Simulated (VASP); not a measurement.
Level of theory: PBE GGA, VASP's PBE PAW potentials (set 64) (plane waves; VASP).

A VASP calculation is set up with these files.

KPOINTS:
```
kpoints
0
Monkhorst Pack
  8 8 8
0 0 0
```

POSCAR:
```
Ba(ZnAs)2
1
   -2.0537850000     2.0537850000     6.8109750000
    2.0537850000    -2.0537850000     6.8109750000
    2.0537850000     2.0537850000    -6.8109750000
Ba Zn As
1 2 2
Direct
  0.0000000000   0.0000000000   0.0000000000
  0.7500000000   0.2500000000   0.5000000000
  0.2500000000   0.7500000000   0.5000000000
  0.6386100000   0.6386100000   0.0000000000
  0.3613900000   0.3613900000   0.0000000000
```

INCAR:
```
# general
SYSTEM   =  Ba(ZnAs)2
PREC     =  Accurate
ENCUT    =  400   # plane-wave cut-off (eV)
LREAL    =  .False.
LASPH    =  .True.

# electronic loop
EDIFF    =  1E-6
NELM     =  100   # most electronic steps
ALGO     =  Normal   # blocked Davidson
LMAXMIX  =  4

# smearing
ISMEAR   =  1   # Methfessel-Paxton
SIGMA    =  0.1

# functional
GGA      =  PE   # PBE

# ions
ISIF     =  2   # forces and stress, cell fixed

# output
LWAVE    =  .False.
LCHARG   =  .False.
```

POTCAR, in this order: Ba_sv Zn As (PBE.64 set). Program: vasp_std.

Problem. What does the run give for the energy per atom (σ→0), pressure?

Solution. 
```json
{
 "energy per atom (σ→0)": "-321.3 kJ/mol of atoms",
 "pressure": "2.13 GPa"
}
```

OSZICAR:
```
...
DAV:   8    -0.166473004900E+02    0.87623E-03   -0.50642E-02  3926   0.223E+00    0.829E-01
DAV:   9    -0.166474543863E+02   -0.15390E-03   -0.11524E-02  3360   0.168E+00    0.109E-01
DAV:  10    -0.166476356772E+02   -0.18129E-03   -0.13345E-03  3386   0.375E-01    0.660E-02
DAV:  11    -0.166477758982E+02   -0.14022E-03   -0.30136E-04  3662   0.131E-01    0.229E-02
DAV:  12    -0.166477890527E+02   -0.13155E-04   -0.55624E-05  3382   0.828E-02    0.759E-03
DAV:  13    -0.166477901259E+02   -0.10731E-05   -0.63129E-06  3070   0.170E-02    0.253E-03
DAV:  14    -0.166477895998E+02    0.52603E-06   -0.15823E-06  2160   0.142E-02
   1 F= -.16647790E+02 E0= -.16647849E+02  d E =0.177026E-03
```

The structure comes from a computed database's BaZn2As2 entry (I4/mmm); how it stands against other phases isn't given here. The cell was not relaxed at this level. The run is one of a series of settings (KPOINTS 8×8×8 Monkhorst-Pack mesh against the base run), some of them coarse on purpose.
